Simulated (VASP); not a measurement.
Energy against volume of HgS (zinc blende). Method: RPBE GGA, VASP's PBE PAW potentials (set 64) (plane waves; VASP 6.6.1). Numerical set-up: 520 eV cut-off, 10×10×10 Γ-centred mesh, first-order Methfessel-Paxton smearing of 0.10 eV, potentials Hg S.

| V (Å³/atom) | E (eV/atom) |
|---|---|
| 26.467 | -1.91946 |
| 27.311 | -1.93167 |
| 28.156 | -1.93570 |
| 29.001 | -1.93288 |

Fit these four points and predict the energy of the run at 29.845 Å³/atom.

A cubic in V^(−2/3), the third-order Birch-Murnaghan form, passes through the four points with V0 = 28.21 Å³/atom and B0 = 43 GPa, and gives -1.9243 eV/atom there. The run gave -1.9243 eV/atom, +0.0 meV/atom from the fit; all five points give B0 = 43 GPa.

The compound is HgS in the zinc blende structure, metacinnabar; cinnabar is the stable form. It was relaxed first, which changed the volume by +13 %.
